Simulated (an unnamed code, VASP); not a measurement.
## SnGe in two plane-wave programs

Wanted: the spread between two codes on one cell, functional and k mesh. The cell is taken from a series of runs on this material, whose earlier steps may have relaxed, scaled, displaced or heated it; both programs get it as it stands.

Main program and level: unnamed code; plane waves, with VASP 6.6.1 beside it; PBEsol.

## 1. The structure

The cell holds 2 atoms: 1 Ge and 1 Sn. Its edges and angles: a = 4.515 Å, b = 4.354 Å, c = 25.300 Å, α = 90.0°, β = 90.0°, γ = 121.2°. Vacuum lies along c.

Coordinates:

```xyz
2
Lattice="4.5145 0.0000 0.0000 -2.2573 3.7235 0.0000 0.0000 0.0000 25.3000" Properties=species:S:1:pos:R:3
Ge    0.0000    2.4630   10.3414
Sn    2.2573    1.2605    9.6586
```

## 2. VASP: zone-centre phonons, PBEsol

Second derivatives magnify differences that forces hide, and they need a tight electronic threshold.

Lines of VASP's logs that name or quote its potential files are left out.

INCAR

```
SYSTEM = SnGe
PREC = Accurate
ENCUT = 500
EDIFF = 1E-08
NELM = 120
ISMEAR = 0
SIGMA = 0.01
LREAL = .FALSE.
ALGO = Normal
GGA = PS
NBANDS = 20
LORBIT = 11
LWAVE = .FALSE.
LCHARG = .FALSE.
ISIF = 2
IBRION = 8
LASPH = .TRUE.
GGA_COMPAT = .FALSE.
NELMDL = -8
KPAR = 2
```

POSCAR

```
SnGe
1.0
    4.5145205393      0.0000000000      0.0000000000
   -2.2572602697      3.7235137838      0.0000000000
    0.0000000000      0.0000000000     25.3000000000
Ge Sn
1 1
Direct
    0.3307316103      0.6614632205      0.4087492548
    0.6692683898      0.3385367795      0.3817645792
```

KPOINTS

```
Automatic mesh
0
Gamma
9 9 1
0 0 0
```

The projector-augmented-wave data sets are Ge_d and Sn_d (PBE family, release 64).

On the command line:

```console
> mpirun -np 2 vasp_std
```

Numbers of over 12 decimals in the logs are rounded to 6 here.

Log:

```text
[banner, memory and clock lines left out]
running    2 mpi-ranks, on    1 nodes
 distrk:  each k-point on    1 cores,    2 groups
 distr:  one band on    1 cores,    1 groups

 POSCAR found type information on POSCAR GeSn
 POSCAR found :  2 types and       2 ions
|                                                                             |
|               ----> ADVICE to this user running VASP <----                  |
|                                                                             |
|     You enforced a specific xc type in the INCAR file but a different       |
|     [... a line on the potential file left out ...]
|     I HOPE YOU KNOW WHAT YOU ARE DOING!                                     |
|                                                                             |

 LDA part: xc-table for (Slater+PW92), standard interpolation
 POSCAR, INCAR and KPOINTS ok, starting setup
 FFT: planning ... GRIDC
 FFT: planning ... GRID_SOFT
 FFT: planning ... GRID
 WAVECAR not read
 entering main loop
       N       E                     dE             d eps       ncg     rms          rms(c)
DAV:   1     0.157819069057E+03    0.15782E+03   -0.13030E+04  1240   0.117E+03
DAV:   2     0.764132949777E+01   -0.15018E+03   -0.14703E+03  1164   0.253E+02
DAV:   3    -0.765867938432E+01   -0.15300E+02   -0.15262E+02  1384   0.104E+02
DAV:   4    -0.815437184200E+01   -0.49569E+00   -0.49132E+00  1208   0.224E+01
DAV:   5    -0.817794591561E+01   -0.23574E-01   -0.23572E-01  1400   0.429E+00
DAV:   6    -0.817879228634E+01   -0.84637E-03   -0.84637E-03  1468   0.612E-01
DAV:   7    -0.817881717745E+01   -0.24891E-04   -0.24892E-04  1448   0.966E-02
DAV:   8    -0.817881795910E+01   -0.78165E-06   -0.78117E-06  1520   0.182E-02    0.286E+00
DAV:   9    -0.802906634893E+01    0.14975E+00   -0.23586E-01  1216   0.365E+00    0.161E+00
DAV:  10    -0.797413293452E+01    0.54933E-01   -0.12809E-01  1208   0.312E+00    0.299E-01
DAV:  11    -0.797234159232E+01    0.17913E-02   -0.20882E-02  1200   0.151E+00    0.140E-01
DAV:  12    -0.797146354975E+01    0.87804E-03   -0.24389E-03  1232   0.380E-01    0.601E-02
DAV:  13    -0.797109795332E+01    0.36560E-03   -0.39736E-04  1360   0.124E-01    0.337E-02
DAV:  14    -0.797104784011E+01    0.50113E-04   -0.33866E-04  1164   0.918E-02    0.204E-02
[...]
DAV:  21    -0.797174892613E+01   -0.24381E-04   -0.71775E-07  1212   0.321E-03    0.393E-04
DAV:  22    -0.797176223503E+01   -0.13309E-04   -0.57348E-07   944   0.234E-03    0.192E-04
DAV:  23    -0.797176381251E+01   -0.15775E-05   -0.23083E-08  1112   0.911E-04    0.103E-04
DAV:  24    -0.797176530966E+01   -0.14971E-05   -0.38210E-08   932   0.476E-04    0.466E-05
DAV:  25    -0.797176544519E+01   -0.13553E-06   -0.65191E-10  1124   0.229E-04    0.206E-05
DAV:  26    -0.797176553869E+01   -0.93496E-07   -0.26941E-10   884   0.133E-04    0.737E-06
DAV:  27    -0.797176556916E+01   -0.30470E-07    0.45136E-10  1004   0.914E-05    0.466E-06
DAV:  28    -0.797176557636E+01   -0.71996E-08    0.78821E-10   836   0.664E-05
   1 F= -.79717656E+01 E0= -.79716959E+01  d E =-.139306E-03
 Linear response reoptimize wavefunctions to high precision
DAV:   1    -0.797176557993E+01   -0.35743E-08    0.85464E-10   904   0.418E-05
DAV:   2    -0.797176557990E+01    0.34561E-10    0.87517E-10   816   0.247E-05
 Linear response DOF=           6
 Linear response progress:
  Degree of freedom:   1/  6
       N       E                     dE             d eps       ncg     rms          rms(c)
RMM:   1    -0.188937396039E+00   -0.18894E+00    0.69980E+00  2257   0.414E+01
RMM:   2    -0.196505684616E+00   -0.75683E-02   -0.15702E-02  2999   0.961E-01    0.652E-02
RMM:   3    -0.196622694147E+00   -0.11701E-03   -0.20966E-03  3278   0.361E-01    0.377E-02
RMM:   4    -0.196615475626E+00    0.72185E-05   -0.28789E-04  3307   0.144E-01    0.765E-03
RMM:   5    -0.196638318147E+00   -0.22843E-04   -0.48377E-05  3426   0.590E-02    0.369E-03
RMM:   6    -0.196666396862E+00   -0.28079E-04   -0.89096E-06  3358   0.229E-02    0.815E-04
RMM:   7    -0.196668907273E+00   -0.25104E-05   -0.23732E-06  3333   0.106E-02    0.535E-04
RMM:   8    -0.196671815163E+00   -0.29079E-05   -0.91115E-07  3471   0.492E-03    0.122E-04
RMM:   9    -0.196671216061E+00    0.59910E-06   -0.40608E-07  3413   0.257E-03    0.168E-04
[...]
RMM:   7    -0.196191280752E+00   -0.53400E-05   -0.15358E-06  2039   0.103E-02    0.523E-04
RMM:   8    -0.196190948745E+00    0.33201E-06   -0.50417E-07  2051   0.523E-03    0.259E-04
RMM:   9    -0.196192754470E+00   -0.18057E-05   -0.13053E-07  2094   0.250E-03    0.769E-05
RMM:  10    -0.196193243270E+00   -0.48880E-06   -0.53595E-08  2101   0.126E-03    0.589E-05
RMM:  11    -0.196194035894E+00   -0.79262E-06   -0.21491E-08  2086   0.682E-04    0.172E-05
RMM:  12    -0.196193777119E+00    0.25877E-06   -0.64395E-08  2241   0.358E-04    0.319E-05
RMM:  13    -0.196194076779E+00   -0.29966E-06   -0.16855E-08  2078   0.193E-04    0.767E-06
RMM:  14    -0.196193959391E+00    0.11739E-06    0.38466E-08  2172   0.114E-04    0.123E-05
RMM:  15    -0.196194015233E+00   -0.55842E-07   -0.11487E-08  2155   0.747E-05    0.620E-06
RMM:  16    -0.196194137087E+00   -0.12185E-06   -0.20950E-09  2091   0.612E-05    0.126E-05
[...]
force on displaced ion       1 direction 3 :  -0.000   0.171  -3.052
 Linear response progress:
  Degree of freedom:   4/  6
       N       E                     dE             d eps       ncg     rms          rms(c)
RMM:   1    -0.214666965373E+00   -0.21467E+00    0.36658E-01  1908   0.849E+00
RMM:   2    -0.220260370428E+00   -0.55934E-02   -0.23789E-02  2922   0.131E+00    0.952E-02
RMM:   3    -0.220449988956E+00   -0.18962E-03   -0.41581E-03  3248   0.618E-01    0.340E-02
RMM:   4    -0.220450891647E+00   -0.90269E-06   -0.96386E-04  3487   0.308E-01    0.203E-02
RMM:   5    -0.220447139570E+00    0.37521E-05   -0.28924E-04  3283   0.150E-01    0.877E-03
RMM:   6    -0.220462589901E+00   -0.15450E-04   -0.77728E-05  3560   0.843E-02    0.472E-03
RMM:   7    -0.220479319433E+00   -0.16730E-04   -0.20040E-05  3432   0.414E-02    0.180E-03
RMM:   8    -0.220482884508E+00   -0.35651E-05   -0.61085E-06  3638   0.210E-02    0.163E-03
RMM:   9    -0.220484205977E+00   -0.13215E-05   -0.25724E-06  3535   0.114E-02    0.186E-03
RMM:  10    -0.220482591182E+00    0.16148E-05   -0.11041E-06  3516   0.617E-03    0.252E-03
RMM:  11    -0.220488951697E+00   -0.63605E-05   -0.98618E-07  3318   0.333E-03    0.595E-04
RMM:  12    -0.220491124800E+00   -0.21731E-05   -0.62486E-07  3489   0.184E-03    0.171E-04
RMM:  13    -0.220492244021E+00   -0.11192E-05   -0.53362E-07  3449   0.992E-04    0.134E-04
RMM:  14    -0.220493467713E+00   -0.12237E-05   -0.22296E-07  3373   0.553E-04    0.217E-04
RMM:  15    -0.220492983372E+00    0.48434E-06   -0.13408E-07  3431   0.307E-04    0.688E-05
RMM:  16    -0.220493138920E+00   -0.15555E-06   -0.72925E-08  3292   0.186E-04    0.290E-05
RMM:  17    -0.220493116480E+00    0.22440E-07   -0.18946E-08  3456   0.105E-04    0.132E-05
RMM:  18    -0.220493067139E+00    0.49341E-07   -0.11518E-08  3469   0.662E-05    0.665E-07
RMM:  19    -0.220493069543E+00   -0.24043E-08   -0.94288E-09  3361   0.453E-05    0.104E-06
 first order change of Fermi-energy  -0.14570E-02
 force on displaced ion       2 direction 1 :  -8.033  -0.032  -0.005
 Linear response progress:
  Degree of freedom:   5/  6
       N       E                     dE             d eps       ncg     rms          rms(c)
RMM:   1    -0.214033508990E+00   -0.21403E+00    0.40493E-01  1149   0.870E+00
RMM:   2    -0.219630394259E+00   -0.55969E-02   -0.23745E-02  1822   0.130E+00    0.940E-02
RMM:   3    -0.219846049433E+00   -0.21566E-03   -0.41536E-03  2026   0.603E-01    0.339E-02
RMM:   4    -0.219834765115E+00    0.11284E-04   -0.93928E-04  2076   0.304E-01    0.196E-02
RMM:   5    -0.219831528919E+00    0.32362E-05   -0.28639E-04  2017   0.148E-01    0.858E-03
RMM:   6    -0.219847102904E+00   -0.15574E-04   -0.74939E-05  2122   0.830E-02    0.501E-03
RMM:   7    -0.219864026283E+00   -0.16923E-04   -0.22549E-05  2043   0.414E-02    0.229E-03
RMM:   8    -0.219869033028E+00   -0.50067E-05   -0.61964E-06  2087   0.212E-02    0.167E-03
RMM:   9    -0.219870209001E+00   -0.11760E-05   -0.19020E-06  2249   0.113E-02    0.188E-03
RMM:  10    -0.219867356179E+00    0.28528E-05   -0.43724E-07  2007   0.598E-03    0.287E-03
RMM:  11    -0.219875309835E+00   -0.79537E-05   -0.78244E-08  1911   0.332E-03    0.456E-04
RMM:  12    -0.219877717542E+00   -0.24077E-05    0.11430E-07  2117   0.174E-03    0.285E-04
RMM:  13    -0.219877702346E+00    0.15196E-07    0.12269E-07  1997   0.934E-04    0.175E-04
RMM:  14    -0.219878050104E+00   -0.34776E-06    0.70111E-08  1920   0.530E-04    0.714E-05
[...]
RMM:  19    -0.219878097229E+00    0.32770E-06   -0.47073E-09  2059   0.507E-05    0.571E-05
RMM:  20    -0.219878133933E+00   -0.36704E-07    0.30131E-09  2004   0.378E-05    0.436E-05
RMM:  21    -0.219878233861E+00   -0.99928E-07   -0.27126E-11  1952   0.355E-05    0.157E-05
RMM:  22    -0.219878256022E+00   -0.22160E-07   -0.15226E-09  2111   0.300E-05    0.105E-05
RMM:  23    -0.219878288934E+00   -0.32913E-07    0.11635E-10  2058   0.282E-05    0.411E-06
RMM:  24    -0.219878299393E+00   -0.10459E-07    0.41814E-10  1936   0.272E-05    0.116E-06
RMM:  25    -0.219878313918E+00   -0.14525E-07   -0.58465E-10  1992   0.270E-05    0.234E-06
RMM:  26    -0.219878314199E+00   -0.28142E-09   -0.11230E-10  1910   0.267E-05    0.237E-06
 first order change of Fermi-energy   0.46232E+00
 force on displaced ion       2 direction 2 :   0.000  -8.566   0.165
 Linear response progress:
  Degree of freedom:   6/  6
       N       E                     dE             d eps       ncg     rms          rms(c)
RMM:   1    -0.228656353090E+00   -0.22866E+00    0.80787E-01  1137   0.105E+01
RMM:   2    -0.236031587682E+00   -0.73752E-02   -0.21974E-02  1905   0.978E-01    0.641E-02
RMM:   3    -0.236126283653E+00   -0.94696E-04   -0.23919E-03  2062   0.403E-01    0.248E-02
RMM:   4    -0.236056674636E+00    0.69609E-04   -0.49915E-04  1958   0.182E-01    0.164E-02
RMM:   5    -0.236053930103E+00    0.27445E-05   -0.10199E-04  2159   0.936E-02    0.113E-02
RMM:   6    -0.236040460175E+00    0.13470E-04   -0.29379E-05  1843   0.512E-02    0.311E-03
RMM:   7    -0.236039458609E+00    0.10016E-05   -0.90792E-06  2161   0.238E-02    0.111E-03
RMM:   8    -0.236047374627E+00   -0.79160E-05   -0.19077E-06  2018   0.122E-02    0.874E-04
RMM:   9    -0.236057178263E+00   -0.98036E-05   -0.75264E-07  1805   0.653E-03    0.494E-04
RMM:  10    -0.236058642386E+00   -0.14641E-05   -0.29155E-07  2019   0.326E-03    0.336E-04
RMM:  11    -0.236062542752E+00   -0.39004E-05   -0.25661E-07  1925   0.190E-03    0.219E-04
RMM:  12    -0.236063199780E+00   -0.65703E-06   -0.88254E-08  1995   0.946E-04    0.967E-05
RMM:  13    -0.236063619226E+00   -0.41945E-06   -0.20161E-07  1941   0.631E-04    0.562E-05
RMM:  14    -0.236063947931E+00   -0.32871E-06   -0.71862E-09  1970   0.332E-04    0.315E-05
RMM:  15    -0.236064012860E+00   -0.64928E-07   -0.81274E-08  1997   0.218E-04    0.213E-05
RMM:  16    -0.236063927667E+00    0.85193E-07   -0.33949E-08  2021   0.138E-04    0.945E-06
RMM:  17    -0.236063977223E+00   -0.49556E-07   -0.14442E-08  1971   0.990E-05    0.818E-06
RMM:  18    -0.236064079777E+00   -0.10255E-06   -0.13621E-08  2048   0.737E-05    0.315E-06
RMM:  19    -0.236064064128E+00    0.15649E-07   -0.45019E-09  2033   0.454E-05    0.266E-06
RMM:  20    -0.236064056852E+00    0.72755E-08   -0.59151E-09  2015   0.403E-05    0.128E-06
 first order change of Fermi-energy   0.30236E+00
 force on displaced ion       2 direction 3 :  -0.000   0.165  -3.027
 Linear response finished
```

OUTCAR, selected parts (step 2):

```text
ion  position               nearest neighbor table
   1  0.331  0.661  0.409-   2 2.61   2 2.65   2 2.65
   2  0.669  0.339  0.382-   1 2.61   1 2.65   1 2.65

  LATTYP: Found a base centered orthorhombic cell.
 ALAT       =     4.5145205393
 B/A-ratio  =     1.6495721977
 C/A-ratio  =     5.6041388625

 Subroutine GETGRP returns: Found  2 space group operations
 (whereof  2 operations were pure point group operations)

The static configuration has the point symmetry C_1h.

 Found     25 irreducible k-points:

   k-points           NKPTS =     25   k-points in BZ     NKDIM =     25   number of bands    NBANDS=     20

   dimension x,y,z NGX =    36 NGY =   32 NGZ =  192
   dimension x,y,z NGXF=    72 NGYF=   64 NGZF=  384

   ENCUT  =  500.0 eV  36.75 Ry    6.06 a.u.   8.23  7.94 46.13*2*pi/ulx,y,z

   NELECT =      28.0000    total number of electrons

 k-points in reciprocal lattice and weights: Automatic mesh
   0.00000000  0.00000000  0.00000000       0.012
   0.11111111  0.00000000  0.00000000       0.049
   0.22222222  0.00000000  0.00000000       0.049
   0.33333333  0.00000000  0.00000000       0.049
   0.44444444  0.00000000  0.00000000       0.049
   0.00000000  0.11111111  0.00000000       0.025
   0.11111111  0.11111111  0.00000000       0.049
   0.22222222  0.11111111  0.00000000       0.049
   0.33333333  0.11111111  0.00000000       0.049
[...]
0.00000000  0.44444444  0.00000000       0.025
   0.11111111  0.44444444  0.00000000       0.025

 average (electrostatic) potential at core
       1 -81.8979       2-109.8323

  Total       -1.6275828     -0.5466803     -0.0283859      0.0000000      0.0017634     -0.0000000
  in kB       -6.1315256     -2.0594861     -0.1069369      0.0000000      0.0066431     -0.0000000
  external PRESSURE =      -2.7659829 kB  Pullay stress =       0.0000000 kB

  energy-cutoff  :      500.00
  volume of cell :      425.29
      direct lattice vectors                 reciprocal lattice vectors
     4.514520539  0.000000000  0.000000000     0.221507465  0.134281764  0.000000000
    -2.257260270  3.723513784  0.000000000     0.000000000  0.268563528  0.000000000
     0.000000000  0.000000000 25.300000000     0.000000000  0.000000000  0.039525692

 POSITION                                       TOTAL-FORCE (eV/Angst)
 -----------------------------------------------------------------------------------
      0.00000      2.46297     10.34136        -0.000000      0.002781      0.001678
      2.25726      1.26055      9.65864         0.000000     -0.002781     -0.001678
 -----------------------------------------------------------------------------------
    total drift:                                0.000030     -0.000215      0.000013

 Eigenvectors and eigenvalues of the dynamical matrix
 ----------------------------------------------------

   1 f  =    6.818081 THz    42.839267 2PiTHz  227.426704 cm-1    28.197305 meV
             X         Y         Z           dx          dy          dz
      0.000000  2.462967 10.341356     0.000000   -0.787285    0.024293
      2.257260  1.260546  9.658644    -0.000000    0.615825   -0.018753

   2 f  =    6.600015 THz    41.469118 2PiTHz  220.152808 cm-1    27.295457 meV
             X         Y         Z           dx          dy          dz
      0.000000  2.462967 10.341356     0.787624    0.000000   -0.000000
      2.257260  1.260546  9.658644    -0.616156   -0.000000    0.000000

   3 f  =    4.059208 THz    25.504755 2PiTHz  135.400598 cm-1    16.787527 meV
             X         Y         Z           dx          dy          dz
      0.000000  2.462967 10.341356    -0.000000   -0.023744   -0.788569
      2.257260  1.260546  9.658644     0.000000    0.019455    0.614179

   4 f/i=    0.000867 THz     0.005449 2PiTHz    0.028926 cm-1     0.003586 meV
             X         Y         Z           dx          dy          dz
      0.000000  2.462967 10.341356     0.616156   -0.000000   -0.000000
      2.257260  1.260546  9.658644     0.787624   -0.000000   -0.000000

   5 f/i=    0.000936 THz     0.005882 2PiTHz    0.031225 cm-1     0.003871 meV
             X         Y         Z           dx          dy          dz
      0.000000  2.462967 10.341356    -0.000000   -0.584735   -0.194269
      2.257260  1.260546  9.658644    -0.000000   -0.747438   -0.248358

   6 f/i=    0.008698 THz     0.054652 2PiTHz    0.290140 cm-1     0.035973 meV
             X         Y         Z           dx          dy          dz
      0.000000  2.462967 10.341356     0.000000   -0.194175    0.582948
      2.257260  1.260546  9.658644     0.000000   -0.248431    0.748833

 ELASTIC MODULI CONTR FROM IONIC RELAXATION (kBar)
 Direction    XX          YY          ZZ          XY          YZ          ZX
 --------------------------------------------------------------------------------
 XX         -20.1066     15.9439     -4.8394      0.0000    -11.6365      0.0000
 YY          15.9439    -32.0071     -5.9072      0.0000     15.0468     -0.0000
 ZZ          -4.8394     -5.9072     -6.0686      0.0000      0.1278     -0.0000
 XY           0.0000      0.0000      0.0000    -10.0936     -0.0000    -12.5800
 YZ         -11.6365     15.0468      0.1278     -0.0000     -8.4834      0.0000
 ZX           0.0000     -0.0000     -0.0000    -12.5800      0.0000    -15.6788
 --------------------------------------------------------------------------------
```

(Continued in part 2 of 2.)

[Lines on the potential files, build, host, timing and source positions are cut from VASP's logs without a mark.]

[Logs are printed without paths, hosts, clocks, repeated set-up lines and the standing remarks that a program may print on its own settings, such as how far it seeks lower states.]

[Hosts, paths, dates, database ids (printed as entryN), source tags and the programs' standing remarks are cut or masked in the printed files.]

[VASP runs that did not converge can be left out without a line of their own.]
